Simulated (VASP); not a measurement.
A cell of TiCo (CsCl type) near equilibrium:

```xyz
2
Lattice="2.9658 0.0000 0.0000 0.0000 2.9658 0.0000 0.0000 0.0000 2.9658" Properties=species:S:1:pos:R:3 pbc="T T T"
Ti     0.0000     0.0000     0.0000
Co     1.4829     1.4829     1.4829
```

The numbers are results of PBE GGA, VASP's PBE PAW potentials (set 64) (plane waves; VASP), not measurements.

```tsv
run	ΔE (meV/atom)	σxx	σyy	σzz	largest shear component, with its sign (GPa)	largest force (eV/Å)
as it is	0.0	0.45	0.45	0.45	0.00	0.000
after one change	6.5	0.86	0.86	0.63	0.00	0.344
```
Stress is in GPa, positive when the cell is compressed.

Q: Name the change that produced these shifts.
(A) isotropic strain of -3.0 %
(B) atom 2 (Co) moved by 0.200 Å along x
(C) atom 2 (Co) moved by 0.075 Å along z
(D) uniaxial strain of -1.5 % along y

A: C, atom 2 (Co) moved by 0.075 Å along z

The compound is TiCo in the CsCl type structure. The run is not spin-polarised, so no magnetic state was tried. The electron count is odd and the run is not spin-polarised, which forces a metal.
